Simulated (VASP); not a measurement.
Level of theory: LDA (Ceperley-Alder, Perdew-Zunger), VASP's LDA PAW potentials (set 64) (plane waves; VASP).

Gaps are without spin-orbit coupling.

**Question.** Order these relaxed crystals by band gap, smallest first: LiI, Fm-3m (225); MgF2, P4_2/mnm (136); ZrO2, P4_2/nmc (137); NaBr, Fm-3m (225).

**Answer.** ZrO2, P4_2/nmc (137) (3.96 eV), NaBr, Fm-3m (225) (4.10 eV), LiI, Fm-3m (225) (4.28 eV), MgF2, P4_2/mnm (136) (7.16 eV)
